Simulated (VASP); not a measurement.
Given:

```
CELL_PARAMETERS angstrom
      6.18591     0.00000     0.00000
      0.00000     6.18591     0.00000
      0.00000     0.00000     6.18591
ATOMIC_POSITIONS crystal
  Cs 0.00000 0.00000 0.00000
  Sn 0.50000 0.50000 0.50000
  I  0.50000 0.00000 0.50000
  I  0.00000 0.50000 0.50000
  I  0.50000 0.50000 0.00000
```

All values below come from r2SCAN+rVV10, VASP's PBE PAW potentials (set 64) (plane waves; VASP). Settings: 520 eV cut-off, 4×4×4 Γ-centred mesh, tetrahedra with Blöchl corrections, potentials Cs_sv Sn_d I.

Unless said otherwise, spin-orbit coupling is left out, though it shifts the bands of the heavy elements here.

**Question.** Tabulate the total density of states (states/eV per cell) against energy (eV; zero at the valence-band maximum or, without a gap, the Fermi level).

**Answer.** 
(E (eV), DOS (states/eV)): (-9.95, 0.00); (-9.75, 0.00); (-9.65, 13.9); (-9.44, 0.00); (-9.24, 0.00); (-9.03, 0.00); (-8.93, 0.03); (-8.73, 0.31); (-8.52, 0.83); (-8.42, 1.12); (-8.22, 1.73); (-8.01, 1.97); (-7.81, 1.71); (-7.71, 1.50); (-7.50, 1.01); (-7.30, 0.52); (-7.20, 0.34); (-6.99, 0.16); (-6.79, 0.06); (-6.68, 0.03); (-6.48, 0.00); (-6.28, 0.00); (-6.07, 0.00); (-5.97, 0.00); (-5.77, 0.00); (-5.56, 0.00); (-5.46, 0.00); (-5.26, 0.00); (-5.05, 3.36); (-4.85, 2.93); (-4.74, 2.85); (-4.54, 2.66); (-4.34, 2.70); (-4.23, 3.24); (-4.03, 4.17); (-3.83, 4.88); (-3.62, 4.86); (-3.52, 2.70); (-3.32, 3.48); (-3.11, 9.31); (-3.01, 9.59); (-2.80, 7.74); (-2.60, 11.5); (-2.50, 12.2); (-2.29, 6.20); (-2.09, 2.15); (-1.89, 1.48); (-1.78, 1.59); (-1.58, 1.33); (-1.38, 0.99); (-1.27, 0.88); (-1.07, 0.61); (-0.87, 0.29); (-0.66, 0.13); (-0.56, 0.09); (-0.35, 0.04); (-0.15, 0.01); (-0.05, 0.00); (0.16, 0.00); (0.36, 0.01); (0.56, 0.44); (0.67, 0.91); (0.87, 1.59); (1.07, 1.30); (1.18, 1.32); (1.38, 1.30); (1.59, 1.28); (1.69, 1.27); (1.89, 1.26); (2.10, 1.25); (2.30, 1.25); (2.40, 1.28); (2.61, 2.85); (2.81, 3.97); (2.91, 3.05); (3.12, 1.84); (3.32, 2.22); (3.53, 2.27); (3.63, 3.96); (3.83, 4.63)
The rows only sample the curve: the narrow peak near -9.65 eV isn't resolved, so its height and area can't be read from them. The 4×4×4 mesh is coarse for a density of states, so the fine structure isn't converged either.
Within 2 eV below the valence-band maximum the largest weight inside VASP's projection spheres is I p, then Sn s.

The compound is CsSnI3 in the cubic perovskite structure, the ideal cubic form; the compound distorts at low or room temperature. It was relaxed first.
